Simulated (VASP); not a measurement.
# TaAlO3 (P1) in VASP: relaxation of cell and atoms with PBE

Aim: the relaxation of cell and atoms of TaAlO3 with PBE.

Program: VASP 6.6.1. These are calculated values, not measurements. Logs are shortened: lines on timing, memory, paths and dates and some standing lists are left out, and cuts for length are marked.

## (1) The crystal as given

The typed cell holds 10 atoms: a = 4.823 Å, b = 4.964 Å, c = 5.577 Å, α = 66.83°, β = 68.17°, γ = 61.43°.

The cell was built by a generator and needn't be a form met in nature.

## (2) Relaxation of cell and atoms, PBE

The input, INCAR:

```
SYSTEM = TaAlO3
ALGO     = Fast           ! electronic algorithm
EDIFF    = 1E-5           ! SCF threshold, eV
EDIFFG   = -0.03          ! ionic threshold
ENCUT    = 520            ! plane-wave cutoff, eV
GGA      = PE             ! functional
IBRION   = 2              ! ionic algorithm
ISIF     = 3              ! what is computed and relaxed
ISMEAR   = 0              ! smearing method
ISYM     = 0            
KPAR     = 4            
LASPH    = .True.         ! aspherical terms in the spheres
LCHARG   = .False.        ! write CHGCAR
LREAL    = Auto         
LWAVE    = .False.        ! write WAVECAR
NELM     = 80             ! most SCF steps
NSW      = 110            ! ionic steps
PREC     = Normal         ! precision mode
SIGMA    = 0.15           ! smearing width, eV
```

The input, KPOINTS:

```
k-points
0
Gamma
  6 5 5
  0 0 0
```

The input, POSCAR:

```
TaAlO3
1.0
    4.8228668700     -0.0074876100     -0.0455792100
    2.3815258000      4.3557726700      0.0264641300
    2.1228520700      1.3096163400      4.9884318000
Ta Al O
2 2 6
Direct
    0.2725077800      0.9394816500      0.4524121500
    0.6784835300      0.1547614200      0.5413020400
    0.1736882400      0.6816597600      0.0125185000
    0.8694875400      0.3746147500      0.9539959300
    0.7716242400      0.9899372700      0.1672339400
    0.0913010200      0.2603264400      0.2104229100
    0.4463756700      0.6104847900      0.2187987200
    0.3051334600      0.9809892100      0.8042176400
    0.9989376900      0.6954718600      0.7831894400
    0.5192101400      0.4783819700      0.7793598200
```

Potentials or basis: VASP PAW PBE potentials, release 64 (Ta_pv, Al, O).

Launch:

```bash
$ cat potpaw_PBE.64/Ta_pv/POTCAR potpaw_PBE.64/Al/POTCAR potpaw_PBE.64/O/POTCAR > POTCAR
$ mpirun -np 4 vasp_std > vasp.out
```

OUTCAR:

```text
SYSTEM = TaAlO3
   EDIFF = 1E-5
   EDIFFG = -0.03
   ENCUT = 520
   GGA = PE
   IBRION = 2
   ISIF = 3
   ISMEAR = 0
   ISYM = 0
   LASPH = .True.
   LREAL = Auto
   NELM = 80
   NSW = 110
   PREC = Normal

 ion  position               nearest neighbor table
   1  0.273  0.939  0.452-   6 1.73   8 2.12   9 2.14   7 2.15  10 2.39   5 2.41   2 2.46   3 2.82
                             2 2.89   2 3.34   4 3.38   3 3.44   3 3.45
   2  0.678  0.155  0.541-   8 2.16  10 2.16   6 2.27   9 2.27   7 2.34   5 2.35   1 2.46   1 2.89
                             4 2.95   1 3.34   4 3.44
   3  0.174  0.682  0.013-   8 1.72   9 1.74  10 1.82   7 1.88   5 1.95   6 2.10   4 2.73   1 2.82
                             4 2.89   4 2.96   1 3.44   1 3.45
   4  0.869  0.375  0.954-   9 1.77   6 1.85   5 1.99  10 2.02   7 2.13   8 2.23   3 2.73   3 2.89
                             2 2.95   3 2.96   1 3.38   2 3.44
   5  0.772  0.990  0.167-   3 1.95   4 1.99   2 2.35   1 2.41
   6  0.091  0.260  0.210-   1 1.73   4 1.85   3 2.10   2 2.27
   7  0.446  0.610  0.219-   3 1.88   4 2.13   1 2.15   2 2.34
   8  0.305  0.981  0.804-   3 1.72   1 2.12   2 2.16   4 2.23
   9  0.999  0.695  0.783-   3 1.74   4 1.77   1 2.14   2 2.27
  10  0.519  0.478  0.779-   3 1.82   4 2.02   2 2.16   1 2.39

IMPORTANT INFORMATION: All symmetrisations will be switched off!
NOSYMM: (Re-)initialisation of all symmetry stuff for point group C_1.

----------------------------------------------------------------------------------------

                                     Primitive cell

  volume of cell :     104.9942

  direct lattice vectors                    reciprocal lattice vectors
     4.822866870 -0.007487610 -0.045579210     0.206619148 -0.112614763 -0.058362982
     2.381525800  4.355772670  0.026464130    -0.000212772  0.230063137 -0.060308083
     2.122852070  1.309616340  4.988431800     0.001889004 -0.002249467  0.200250480

  length of vectors
     4.823088054  4.964385263  5.577279596     0.242445447  0.237836408  0.200272023

  position of ions in fractional coordinates (direct lattice)
     0.272507780  0.939481650  0.452412150
     0.678483530  0.154761420  0.541302040
     0.173688240  0.681659760  0.012518500
     0.869487540  0.374614750  0.953995930
     0.771624240  0.989937270  0.167233940
     0.091301020  0.260326440  0.210422910
     0.446375670  0.610484790  0.218798720
     0.305133460  0.980989210  0.804217640
     0.998937690  0.695471860  0.783189440
     0.519210140  0.478381970  0.779359820

  ion indices of the primitive-cell ions
   primitive index   ion index
                 1           1
                 2           2
                 3           3
[... 104 lines left out ...]
   GGA     = PE    functional components
   LHFCALC =     F    Hartree Fock is set to
   AEXX    =    0.0000 exact exchange contribution
   IVDW    =     0    specifies the selected vdW correction
   LEPSILON=     F    determine dielectric tensor
   LRPA    =     F    only Hartree local field effects (RPA)
 conjugate gradient relaxation of ions
 non-spin polarized calculation
 RMM-DIIS sequential band-by-band and
 Gauss-broadening in eV      SIGMA  =   0.15
  energy-cutoff  :      520.00
  volume of cell :      104.99
 maximum number of plane-waves:      2846
   NGX = 17   NGY = 19   NGZ = 21

--------------------------------------- Ionic step        1  -------------------------------------------

 number of electron      63.9999964 magnetization

 Free energy of the ion-electron system (eV)
  ---------------------------------------------------
  ext. energy  EPLUGINS =         0.00000000
  ---------------------------------------------------
  free energy    TOTEN  =       -81.38419155 eV

  energy without entropy =      -81.38160725  energy(sigma->0) =      -81.38289940

------------------------ aborting loop because EDIFF is reached ----------------------------------------

  FORCE on cell =-STRESS in cart. coord.  units (eV):
  Direction    XX          YY          ZZ          XY          YZ          ZX
  --------------------------------------------------------------------------------------
  -------------------------------------------------------------------------------------
  Total       10.2823864      9.2757674      9.4839200     -3.5232730    -12.2740195      4.7737133
  in kB      156.9058359    141.5451607    144.7215006    -53.7639877   -187.2975019     72.8452953
  external PRESSURE =     147.7241658 kB  Pullay stress =       0.0000000 kB
[... 113 lines left out ...]
  FREE ENERGIE OF THE ION-ELECTRON SYSTEM (eV)
  ---------------------------------------------------
  free  energy   TOTEN  =       -82.7832042323 eV

  energy  without entropy=      -82.7323116261  energy(sigma->0) =      -82.75775793

[... ionic steps 4 to 19 ...]

--------------------------------------- Ionic step       20  -------------------------------------------

 number of electron      63.9999972 magnetization

------------------------ aborting loop because EDIFF is reached ----------------------------------------
[... 83 lines left out ...]
--------------------------------------- Ionic step       22  -------------------------------------------

 number of electron      63.9999969 magnetization

 Free energy of the ion-electron system (eV)
  ---------------------------------------------------
  ext. energy  EPLUGINS =         0.00000000
  ---------------------------------------------------
  free energy    TOTEN  =       -85.75739264 eV

  energy without entropy =      -85.73603972  energy(sigma->0) =      -85.74671618

 E-fermi :   7.7282     XC(G=0): -11.6918

 val. band max:        7.7275770727   @ k =   0.1667  -0.4000   0.4000
 cond. band min:       7.7380596674   @ k =   0.0000   0.4000   0.4000
 fundamental gap:      0.0104825946
 Fermi energy:         7.7282311689

 k-point     1 :       0.0000    0.0000    0.0000
  band No.  band energies     occupation
      1     -28.2269      2.00000
      2     -28.2079      2.00000
      3     -28.1687      2.00000
      4     -27.9201      2.00000
      5     -27.9001      2.00000
      6     -27.1153      2.00000
[... 973 lines left out ...]
     37      10.9316      0.00000
     38      11.7339      0.00000

 [... further k-points ...]

------------------------ aborting loop because EDIFF is reached ----------------------------------------

  FORCE on cell =-STRESS in cart. coord.  units (eV):
  Direction    XX          YY          ZZ          XY          YZ          ZX
  --------------------------------------------------------------------------------------
  -------------------------------------------------------------------------------------
  Total       -0.0179542     -0.0033238      0.0086473      0.0374274      0.0015372     -0.0035946
  in kB       -0.2772950     -0.0513344      0.1335531      0.5780493      0.0237406     -0.0555164
  external PRESSURE =      -0.0650254 kB  Pullay stress =       0.0000000 kB
[... 25 lines left out ...]
  FREE ENERGIE OF THE ION-ELECTRON SYSTEM (eV)
  ---------------------------------------------------
  free  energy   TOTEN  =       -85.7573926392 eV

  energy  without entropy=      -85.7360397221  energy(sigma->0) =      -85.74671618

 reached required accuracy - stopping structural energy minimisation
```

Wall time 20 min (4 MPI ranks of Intel Xeon Platinum 8375C at 2.90GHz (Ice Lake), shared host); peak memory 0.3 GiB.

Results:

```
Free energy                            : -85.7574 eV
Relaxed volume                         : 10.37 Å³/atom
Relaxed cell                           : a = 4.799 Å, b = 4.961 Å, c = 5.558 Å, α = 67.34°, β = 67.10°, γ = 61.40°
Space group after relaxing (to 0.05 Å) : P-1 (No. 2)
Energy gained by relaxing              : 437.3 meV/atom
Ionic steps                            : 22
Pressure after relaxing                : 0.0 GPa
Largest force after relaxing           : 0.018 eV/Å
Band gap on the k mesh                 : none (metal or under the smearing width)
```

Forces on the atoms (eV/Å):
```
Ta  -0.011  0.011  0.000
Ta   0.004 -0.004  0.018
Al  -0.003  0.003 -0.012
Al   0.004 -0.001 -0.008
O    0.004 -0.007 -0.003
O   -0.004 -0.006  0.001
O    0.011 -0.004  0.002
O   -0.009  0.002  0.000
O    0.005  0.008 -0.005
O    0.000 -0.003  0.007
```

Stress tensor (GPa, compression positive):
```
-0.03  0.06 -0.01
 0.06 -0.01  0.00
-0.01  0.00  0.01
```

Step by step:
```tsv
step	energy change (eV)	largest force (eV/Å)	pressure (GPa)	volume (Å³)
1	0.0000	11.4166	14.77	104.99
2	-0.5172	4.0365	-14.90	119.93
3	-1.3990	3.9672	-14.29	116.96
4	-2.0274	3.6374	-13.30	114.67
5	-2.7351	2.7724	-7.50	109.81
6	-3.9337	1.6909	-0.42	104.27
7	-3.9498	1.7523	0.97	103.59
8	-4.2424	1.2631	2.65	102.71
9	-4.2521	1.0553	2.15	102.84
10	-4.3342	0.3611	-1.93	104.47
11	-4.3353	0.3691	-1.65	104.31
12	-4.3600	0.2074	0.71	103.36
13	-4.3601	0.2160	0.87	103.31
14	-4.3682	0.1292	-0.15	103.75
15	-4.3684	0.1197	-0.22	103.81
16	-4.3711	0.0705	-0.01	103.74
17	-4.3712	0.0668	0.06	103.72
18	-4.3724	0.0493	-0.03	103.74
19	-4.3725	0.0829	-0.06	103.75
20	-4.3730	0.0366	0.05	103.71
21	-4.3730	0.0409	0.04	103.71
22	-4.3732	0.0184	-0.01	103.74
```

Final structure:
```cif
data_structure
_symmetry_space_group_name_H-M 'P 1'
_symmetry_Int_Tables_number 1
_cell_length_a 4.7994
_cell_length_b 4.9607
_cell_length_c 5.5582
_cell_angle_alpha 67.343
_cell_angle_beta 67.100
_cell_angle_gamma 61.398
_cell_volume 103.74
loop_
_atom_site_label
_atom_site_type_symbol
_atom_site_fract_x
_atom_site_fract_y
_atom_site_fract_z
_atom_site_occupancy
Ta1 Ta 0.33733 0.89084 0.46055 1
Ta2 Ta 0.68822 0.14235 0.52405 1
Al1 Al 0.16215 0.67408 0.03486 1
Al2 Al 0.86316 0.35910 0.94993 1
O1 O 0.78246 0.97454 0.19333 1
O2 O 0.07310 0.30818 0.21386 1
O3 O 0.45416 0.57424 0.22902 1
O4 O 0.24299 0.05884 0.79124 1
O5 O 0.95218 0.72503 0.77088 1
O6 O 0.57100 0.45890 0.75572 1
```

Levels at points of the mesh, in eV from the Fermi level:
| k point | band 30 | band 31 | band 32 | band 33 | band 34 | band 35 |
| --- | --- | --- | --- | --- | --- | --- |
| (0.00, 0.00, 0.00) | -3.94 | -0.87 | 0.29 | 0.57 | 1.31 | 1.39 |
| (0.50, 0.00, 0.00) | -4.22 | -1.54 | -0.78 | 0.36 | 1.66 | 3.12 |

Spin-orbit coupling is left out, which matters for the levels of Ta.
